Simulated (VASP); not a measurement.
All values below come from PBEsol GGA, VASP's PBE PAW potentials (set 64) (plane waves; VASP).

A VASP calculation is set up with these files.

File KPOINTS:
```
k-points along high-symmetry lines
15
Line-mode
Reciprocal
  0.000000   0.000000   0.000000 ! GAMMA
  0.500000  -0.500000   0.500000 ! H

  0.500000  -0.500000   0.500000 ! H
  0.000000   0.000000   0.500000 ! N

  0.000000   0.000000   0.500000 ! N
  0.000000   0.000000   0.000000 ! GAMMA

  0.000000   0.000000   0.000000 ! GAMMA
  0.250000   0.250000   0.250000 ! P

  0.250000   0.250000   0.250000 ! P
  0.500000  -0.500000   0.500000 ! H

  0.250000   0.250000   0.250000 ! P
  0.000000   0.000000   0.500000 ! N
```

### INCAR
```
GGA = PS
LORBIT = 11   # lm-projected
LASPH = .True.   # aspherical one-centre terms
LCHARG = .False.
NELM = 100   # most electronic steps
ICHARG = 11   # fixed density
LWAVE = .False.
LREAL = .False.
PREC = Accurate
ENCUT = 400   # plane-wave cut-off (eV)
ISMEAR = 0   # Gaussian
LMAXMIX = 4   # l cut-off of mixed one-centre charges
EDIFF = 1E-7
SIGMA = 0.05   # width (eV)
SYSTEM = Ga
ALGO = Normal   # blocked Davidson
```

File POSCAR:
```
Ga
1.6435970
 -0.9999997548   0.9999997548   0.9999997548
  0.9999997548  -0.9999997548   0.9999997548
  0.9999997548   0.9999997548  -0.9999997548
Ga
1
Cart
  0.0000000000   0.0000000000   0.0000000000
```

POTCAR, in this order: Ga_d (PBE.64 set). Program: vasp_std. Read from the step before: CHGCAR.

The run wrote:

File OSZICAR:
```
       N       E                     dE             d eps       ncg     rms          rms(c)
DAV:   1     0.326960948602E+02    0.32696E+02   -0.63647E+03  1848   0.201E+03
DAV:   2    -0.116212569532E+01   -0.33858E+02   -0.32790E+02  1860   0.212E+02
DAV:   3    -0.223971701175E+01   -0.10776E+01   -0.10748E+01  2188   0.387E+01
DAV:   4    -0.224761447537E+01   -0.78975E-02   -0.78344E-02  2136   0.321E+00
DAV:   5    -0.224771002661E+01   -0.95551E-04   -0.95545E-04  2180   0.302E-01
DAV:   6    -0.224771230189E+01   -0.22753E-05   -0.22744E-05  2276   0.397E-02
DAV:   7    -0.224771235012E+01   -0.48236E-07   -0.49066E-07  1916   0.469E-03
   1 F= -.22477124E+01 E0= -.22462971E+01  d E =-.283053E-02
```

### OUTCAR
```
 val. band max:        5.6837331114   @ k =   0.2143   0.2143   0.2143

 cond. band min:       5.8647207556   @ k =   0.2500   0.2500   0.2500



 k-point     1 :       0.0000    0.0000    0.0000
  band No.  band energies     occupation
      1      -8.9395      2.00000
      2      -8.9395      2.00000
      3      -8.9395      2.00000
      4      -8.7211      2.00000
      5      -8.7211      2.00000
      6      -5.5419      2.00000
      7      19.2881      0.00000
      8      19.2881      0.00000
      9      19.2881      0.00000
     10      23.7853      0.00000

 k-point     2 :       0.0357   -0.0357    0.0357
  band No.  band energies     occupation
      1      -8.9377      2.00000
      2      -8.9377      2.00000
      3      -8.9354      2.00000
      4      -8.7250      2.00000
      5      -8.7199      2.00000
      6      -5.4695      2.00000
      7      18.8578      0.00000
      8      18.8590      0.00000
      9      18.8590      0.00000
     10      22.7410      0.00000

 k-point     3 :       0.0714   -0.0714    0.0714
  band No.  band energies     occupation
      1      -8.9321      2.00000
      2      -8.9321      2.00000
      3      -8.9232      2.00000
      4      -8.7367      2.00000
      5      -8.7180      2.00000
      6      -5.2514      2.00000
      7      17.7819      0.00000
      8      17.7819      0.00000
      9      17.8401      0.00000
     10      21.0969      0.00000

 k-point     4 :       0.1071   -0.1071    0.1071
  band No.  band energies     occupation
      1      -8.9219      2.00000
      2      -8.9219      2.00000
      3      -8.9036      2.00000
      4      -8.7555      2.00000
      5      -8.7179      2.00000
      6      -4.8859      2.00000
      7      16.4460      0.00000
      8      16.4460      0.00000
      9      16.6108      0.00000
     10      19.5809      0.00000

 k-point     5 :       0.1429   -0.1429    0.1429
  band No.  band energies     occupation
...
```

The density is held fixed in this step, so its total energy and stress have no physical meaning. The lines "val. band max" and "cond. band min" don't mark a band gap: they come from the sampled k-points only, and this cell, with 13 electrons and no spin polarization, is a metal.

The structure was generated: Ga was put into the bcc type (Im-3m), which need not be its known phase. It was relaxed first, which changed the volume by -6 %.
